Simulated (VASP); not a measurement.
These are HSE06 screened hybrid, VASP's PBE PAW potentials (set 64) (plane waves; VASP) values and carry that method's errors.

VASP ran on this input.

**INCAR**
```
SYSTEM  =  ZrN
PREC  =  Accurate; ENCUT  =  520; LREAL  =  .FALSE.
LASPH  =  .TRUE.; ISYM  =  3
EDIFF  =  1E-6; NELM  =  100; ALGO  =  Normal
LMAXMIX  =  4
ISMEAR  =  1; SIGMA  =  0.1
GGA  =  PE; LHFCALC  =  .TRUE.; AEXX  =  0.25
HFSCREEN  =  0.2; PRECFOCK  =  Fast
ISIF  =  2
LWAVE  =  .FALSE.; LCHARG  =  .FALSE.
```

### KPOINTS
```
Automatic mesh
0
Gamma
2 2 2
0 0 0
```

POSCAR:
```
ZrN
1
    0.0000000000     2.2900000000     2.2900000000
    2.2900000000     0.0000000000     2.2900000000
    2.2900000000     2.2900000000     0.0000000000
Zr N
1 1
Direct
  0.0000000000   0.0000000000   0.0000000000
  0.5000000000   0.5000000000   0.5000000000
```

POTCAR, in this order: Zr_sv N (PBE.64 set). Program: vasp_std.

The run wrote:

### OSZICAR
```
...
DAV:  12    -0.243991449081E+02   -0.14292E-02   -0.16115E-03    84   0.277E-01    0.258E-01
DAV:  13    -0.244000089601E+02   -0.86405E-03   -0.76117E-04    92   0.134E-01    0.143E-01
DAV:  14    -0.244003936382E+02   -0.38468E-03   -0.71943E-04    88   0.935E-02    0.855E-02
DAV:  15    -0.244004240944E+02   -0.30456E-04   -0.70471E-04    92   0.609E-02    0.586E-02
DAV:  16    -0.244001921480E+02    0.23195E-03   -0.72179E-04    84   0.484E-02    0.479E-02
DAV:  17    -0.243997692215E+02    0.42293E-03   -0.75744E-04    84   0.454E-02    0.439E-02
DAV:  18    -0.243992063393E+02    0.56288E-03   -0.80835E-04    84   0.444E-02    0.424E-02
DAV:  19    -0.243985390376E+02    0.66730E-03   -0.87593E-04    84   0.442E-02    0.419E-02
DAV:  20    -0.243977919575E+02    0.74708E-03   -0.95905E-04    80   0.445E-02    0.420E-02
DAV:  21    -0.243969825296E+02    0.80943E-03   -0.10551E-03    84   0.452E-02    0.427E-02
DAV:  22    -0.243961222006E+02    0.86033E-03   -0.11599E-03    80   0.460E-02    0.439E-02
DAV:  23    -0.243952199074E+02    0.90229E-03   -0.12682E-03    84   0.472E-02    0.456E-02
DAV:  24    -0.243942837668E+02    0.93614E-03   -0.13738E-03    80   0.490E-02    0.476E-02
DAV:  25    -0.243933183854E+02    0.96538E-03   -0.14692E-03    84   0.512E-02    0.499E-02
DAV:  26    -0.243923290524E+02    0.98933E-03   -0.15474E-03    80   0.535E-02    0.522E-02
DAV:  27    -0.243913232649E+02    0.10058E-02   -0.16017E-03    84   0.559E-02    0.545E-02
DAV:  28    -0.243903061241E+02    0.10171E-02   -0.16265E-03    80   0.581E-02    0.566E-02
DAV:  29    -0.243892851970E+02    0.10209E-02   -0.16188E-03    84   0.601E-02    0.584E-02
DAV:  30    -0.243882703648E+02    0.10148E-02   -0.15779E-03    80   0.617E-02    0.597E-02
DAV:  31    -0.243872721957E+02    0.99817E-03   -0.15063E-03    88   0.626E-02    0.603E-02
DAV:  32    -0.243863019080E+02    0.97029E-03   -0.14087E-03    80   0.629E-02    0.604E-02
DAV:  33    -0.243853729701E+02    0.92894E-03   -0.12924E-03    84   0.626E-02    0.597E-02
DAV:  34    -0.243844969542E+02    0.87602E-03   -0.11650E-03    84   0.616E-02    0.584E-02
DAV:  35    -0.243836892937E+02    0.80766E-03   -0.10335E-03    88   0.598E-02    0.565E-02
DAV:  36    -0.243829578853E+02    0.73141E-03   -0.90503E-04    84   0.575E-02    0.542E-02
DAV:  37    -0.243823134659E+02    0.64442E-03   -0.78456E-04    88   0.547E-02    0.514E-02
DAV:  38    -0.243817620057E+02    0.55146E-03   -0.67534E-04    88   0.516E-02    0.484E-02
DAV:  39    -0.243813071063E+02    0.45490E-03   -0.57895E-04    88   0.482E-02    0.453E-02
DAV:  40    -0.243809474554E+02    0.35965E-03   -0.49591E-04    88   0.448E-02    0.422E-02
DAV:  41    -0.243806800601E+02    0.26740E-03   -0.42552E-04    88   0.413E-02    0.392E-02
DAV:  42    -0.243804999744E+02    0.18009E-03   -0.36653E-04    88   0.380E-02    0.364E-02
DAV:  43    -0.243804010518E+02    0.98923E-04   -0.31739E-04    88   0.348E-02    0.338E-02
DAV:  44    -0.243803747062E+02    0.26346E-04   -0.27660E-04    88   0.319E-02    0.313E-02
DAV:  45    -0.243804111090E+02   -0.36403E-04   -0.24269E-04    88   0.292E-02    0.292E-02
DAV:  46    -0.243805014403E+02   -0.90331E-04   -0.21437E-04    88   0.268E-02    0.272E-02
DAV:  47    -0.243806359914E+02   -0.13455E-03   -0.19059E-04    88   0.247E-02    0.254E-02
DAV:  48    -0.243808061158E+02   -0.17012E-03   -0.17046E-04    88   0.228E-02    0.239E-02
DAV:  49    -0.243810031591E+02   -0.19704E-03   -0.15318E-04    72   0.212E-02    0.224E-02
DAV:  50    -0.243812208620E+02   -0.21770E-03   -0.13877E-04    88   0.204E-02    0.211E-02
DAV:  51    -0.243814512795E+02   -0.23042E-03   -0.12578E-04    64   0.184E-02    0.199E-02
DAV:  52    -0.243816900475E+02   -0.23877E-03   -0.11517E-04    72   0.185E-02    0.188E-02
DAV:  53    -0.243819313681E+02   -0.24132E-03   -0.10544E-04    64   0.166E-02    0.178E-02
DAV:  54    -0.243821722604E+02   -0.24089E-03   -0.97407E-05    64   0.163E-02    0.169E-02
DAV:  55    -0.243824095483E+02   -0.23729E-03   -0.90264E-05    60   0.152E-02    0.160E-02
DAV:  56    -0.243826402430E+02   -0.23069E-03   -0.84233E-05    64   0.145E-02    0.152E-02
DAV:  57    -0.243828626883E+02   -0.22245E-03   -0.79003E-05    60   0.138E-02    0.144E-02
DAV:  58    -0.243830755077E+02   -0.21282E-03   -0.74595E-05    60   0.132E-02    0.138E-02
DAV:  59    -0.243832776796E+02   -0.20217E-03   -0.70797E-05    60   0.126E-02    0.131E-02
DAV:  60    -0.243834688671E+02   -0.19119E-03   -0.67628E-05    60   0.121E-02    0.126E-02
DAV:  61    -0.243836485905E+02   -0.17972E-03   -0.64930E-05    60   0.117E-02    0.120E-02
DAV:  62    -0.243838170616E+02   -0.16847E-03   -0.62719E-05    60   0.113E-02    0.116E-02
DAV:  63    -0.243839743198E+02   -0.15726E-03   -0.60876E-05    60   0.109E-02    0.112E-02
DAV:  64    -0.243841206039E+02   -0.14628E-03   -0.59387E-05    60   0.106E-02    0.108E-02
DAV:  65    -0.243842562961E+02   -0.13569E-03   -0.58164E-05    60   0.103E-02    0.105E-02
DAV:  66    -0.243843816136E+02   -0.12532E-03   -0.57205E-05    56   0.100E-02    0.102E-02
DAV:  67    -0.243844970092E+02   -0.11540E-03   -0.56446E-05    60   0.981E-03    0.997E-03
DAV:  68    -0.243846032328E+02   -0.10622E-03   -0.55884E-05    56   0.961E-03    0.977E-03
DAV:  69    -0.243847008227E+02   -0.97590E-04   -0.55469E-05    60   0.945E-03    0.960E-03
DAV:  70    -0.243847901099E+02   -0.89287E-04   -0.55188E-05    56   0.932E-03    0.945E-03
DAV:  71    -0.243848715415E+02   -0.81432E-04   -0.55004E-05    60   0.920E-03    0.933E-03
DAV:  72    -0.243849456117E+02   -0.74070E-04   -0.54908E-05    56   0.911E-03    0.924E-03
DAV:  73    -0.243850127443E+02   -0.67133E-04   -0.54877E-05    60   0.903E-03    0.916E-03
DAV:  74    -0.243850736333E+02   -0.60889E-04   -0.54890E-05    56   0.898E-03    0.910E-03
DAV:  75    -0.243851285148E+02   -0.54881E-04   -0.54941E-05    60   0.893E-03    0.906E-03
DAV:  76    -0.243851777667E+02   -0.49252E-04   -0.55017E-05    56   0.890E-03    0.903E-03
DAV:  77    -0.243852218856E+02   -0.44119E-04   -0.55107E-05    60   0.887E-03    0.900E-03
DAV:  78    -0.243852609637E+02   -0.39078E-04   -0.55202E-05    56   0.886E-03    0.899E-03
DAV:  79    -0.243852955920E+02   -0.34628E-04   -0.55294E-05    60   0.885E-03    0.898E-03
DAV:  80    -0.243853259740E+02   -0.30382E-04   -0.55364E-05    56   0.885E-03    0.898E-03
DAV:  81    -0.243853523372E+02   -0.26363E-04   -0.55420E-05    56   0.885E-03    0.899E-03
DAV:  82    -0.243853748152E+02   -0.22478E-04   -0.55446E-05    56   0.885E-03    0.899E-03
DAV:  83    -0.243853935480E+02   -0.18733E-04   -0.55447E-05    56   0.886E-03    0.900E-03
DAV:  84    -0.243854090477E+02   -0.15500E-04   -0.55407E-05    56   0.887E-03    0.901E-03
DAV:  85    -0.243854215043E+02   -0.12457E-04   -0.55331E-05    60   0.888E-03    0.902E-03
DAV:  86    -0.243854310557E+02   -0.95513E-05   -0.55211E-05    52   0.889E-03    0.903E-03
DAV:  87    -0.243854378107E+02   -0.67550E-05   -0.55055E-05    60   0.889E-03    0.903E-03
DAV:  88    -0.243854417594E+02   -0.39487E-05   -0.54848E-05    56   0.891E-03    0.904E-03
DAV:  89    -0.243854434793E+02   -0.17199E-05   -0.54596E-05    56   0.891E-03    0.904E-03
DAV:  90    -0.243854428658E+02    0.61355E-06   -0.54288E-05    52   0.892E-03    0.904E-03
DAV:  91    -0.243854401964E+02    0.26694E-05   -0.53936E-05    56   0.891E-03    0.904E-03
DAV:  92    -0.243854357102E+02    0.44861E-05   -0.53533E-05    52   0.892E-03    0.904E-03
DAV:  93    -0.243854292635E+02    0.64468E-05   -0.53085E-05    52   0.891E-03    0.903E-03
DAV:  94    -0.243854209001E+02    0.83633E-05   -0.52584E-05    52   0.891E-03    0.901E-03
DAV:  95    -0.243854108710E+02    0.10029E-04   -0.52036E-05    56   0.890E-03    0.900E-03
DAV:  96    -0.243853992940E+02    0.11577E-04   -0.51432E-05    52   0.889E-03    0.898E-03
DAV:  97    -0.243853860120E+02    0.13282E-04   -0.50790E-05    52   0.887E-03    0.895E-03
DAV:  98    -0.243853715206E+02    0.14491E-04   -0.50095E-05    52   0.886E-03    0.893E-03
DAV:  99    -0.243853559478E+02    0.15573E-04   -0.49360E-05    56   0.883E-03    0.889E-03
DAV: 100    -0.243853392337E+02    0.16714E-04   -0.48578E-05    52   0.881E-03
   1 F= -.24385339E+02 E0= -.24385581E+02  d E =0.724738E-03
```

File OUTCAR:
```
------------------------ aborting loop EDIFF was not reached (unconverged)  ----------------------------
  FORCE on cell =-STRESS in cart. coord.  units (eV):
  Direction    XX          YY          ZZ          XY          YZ          ZX
  --------------------------------------------------------------------------------------
  Total       -0.8552492     -0.8552492     -0.8552492      0.0000000      0.0000000     -0.0000000
  in kB      -57.0514702    -57.0514702    -57.0514702      0.0000000      0.0000000     -0.0000000
  external PRESSURE =     -57.0514702 kB  Pullay stress =       0.0000000 kB
  volume of cell :       24.02
      direct lattice vectors                 reciprocal lattice vectors
     0.000000000  2.290000000  2.290000000    -0.218340611  0.218340611  0.218340611
     2.290000000  0.000000000  2.290000000     0.218340611 -0.218340611  0.218340611
     2.290000000  2.290000000  0.000000000     0.218340611  0.218340611 -0.218340611
  FREE ENERGIE OF THE ION-ELECTRON SYSTEM (eV)
  ---------------------------------------------------
  free  energy   TOTEN  =       -24.3853392337 eV

  energy  without entropy=      -24.3860639719  energy(sigma->0) =      -24.38558081

  exchange ACFDT corr.  =         0.00000000  see jH, gK, PRB 81, 115126
```
(Selected blocks of OUTCAR.)

stdout:
```
...
DAV:  81    -0.243853523372E+02   -0.26363E-04   -0.55420E-05    56   0.885E-03    0.899E-03
DAV:  82    -0.243853748152E+02   -0.22478E-04   -0.55446E-05    56   0.885E-03    0.899E-03
DAV:  83    -0.243853935480E+02   -0.18733E-04   -0.55447E-05    56   0.886E-03    0.900E-03
DAV:  84    -0.243854090477E+02   -0.15500E-04   -0.55407E-05    56   0.887E-03    0.901E-03
DAV:  85    -0.243854215043E+02   -0.12457E-04   -0.55331E-05    60   0.888E-03    0.902E-03
DAV:  86    -0.243854310557E+02   -0.95513E-05   -0.55211E-05    52   0.889E-03    0.903E-03
DAV:  87    -0.243854378107E+02   -0.67550E-05   -0.55055E-05    60   0.889E-03    0.903E-03
DAV:  88    -0.243854417594E+02   -0.39487E-05   -0.54848E-05    56   0.891E-03    0.904E-03
DAV:  89    -0.243854434793E+02   -0.17199E-05   -0.54596E-05    56   0.891E-03    0.904E-03
DAV:  90    -0.243854428658E+02    0.61355E-06   -0.54288E-05    52   0.892E-03    0.904E-03
DAV:  91    -0.243854401964E+02    0.26694E-05   -0.53936E-05    56   0.891E-03    0.904E-03
DAV:  92    -0.243854357102E+02    0.44861E-05   -0.53533E-05    52   0.892E-03    0.904E-03
DAV:  93    -0.243854292635E+02    0.64468E-05   -0.53085E-05    52   0.891E-03    0.903E-03
DAV:  94    -0.243854209001E+02    0.83633E-05   -0.52584E-05    52   0.891E-03    0.901E-03
DAV:  95    -0.243854108710E+02    0.10029E-04   -0.52036E-05    56   0.890E-03    0.900E-03
DAV:  96    -0.243853992940E+02    0.11577E-04   -0.51432E-05    52   0.889E-03    0.898E-03
DAV:  97    -0.243853860120E+02    0.13282E-04   -0.50790E-05    52   0.887E-03    0.895E-03
DAV:  98    -0.243853715206E+02    0.14491E-04   -0.50095E-05    52   0.886E-03    0.893E-03
DAV:  99    -0.243853559478E+02    0.15573E-04   -0.49360E-05    56   0.883E-03    0.889E-03
DAV: 100    -0.243853392337E+02    0.16714E-04   -0.48578E-05    52   0.881E-03

 -----------------------------------------------------------------------------
|                                                                             |
|           W    W    AA    RRRRR   N    N  II  N    N   GGGG   !!!           |
|           W    W   A  A   R    R  NN   N  II  NN   N  G    G  !!!           |
|           W    W  A    A  R    R  N N  N  II  N N  N  G       !!!           |
|           W WW W  AAAAAA  RRRRR   N  N N  II  N  N N  G  GGG   !            |
|           WW  WW  A    A  R   R   N   NN  II  N   NN  G    G                |
|           W    W  A    A  R    R  N    N  II  N    N   GGGG   !!!           |
|                                                                             |
|     The electronic self-consistency was not achieved in the given           |
|     number of steps (NELM). The forces and other quantities evaluated       |
|     might not be reliable so examine the results carefully. If you find     |
|     spurious results, we suggest increasing NELM, if you were close to      |
|     convergence or switching to a different ALGO or adjusting the           |
|     density mixing parameters otherwise.                                    |
|                                                                             |
 -----------------------------------------------------------------------------

   1 F= -.24385339E+02 E0= -.24385581E+02  d E =0.724738E-03
```

Convergence was not reached.

The compound is ZrN in the rock salt structure. The cell was not relaxed at this level. The k-mesh is coarse (spacing up to 1.19 per Å, 2π included), so the numbers may not be converged in it. The electron count is odd and the run is not spin-polarised, which forces a metal.
